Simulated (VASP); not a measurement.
A 63-atom supercell of SiC (zinc blende) holds V on the Si site with a neighbouring C vacancy in charge state -1. It is relaxed twice, with the total moment held at 0 and at 2 μB. Method: PBE GGA, VASP's PBE PAW potentials (set 64) (plane waves; VASP 6.6.1). Settings: PREC = Normal, LREAL = Auto, ISYM = 0, NELECT = 262.0, EDIFF = 1E-5, 400 eV cut-off, 1×1×1 Γ-centred mesh, Gaussian smearing of 0.050 eV, potentials Si C V_sv.

The cell is charged, with a uniform compensating background. The supercell is sampled at Γ alone, which is coarse: total energies, pressure and levels can be off, energies of defects by several tenths of an eV.

Question: Which spin state lies lower, and by how much?

Answer: The state with 2 μB lies lower, by 0.18 eV.

The cell is a supercell with a defect, built from SiC (zinc blende). The state with 0 μB was run without spin polarisation, so no open-shell state with zero total moment was tried.
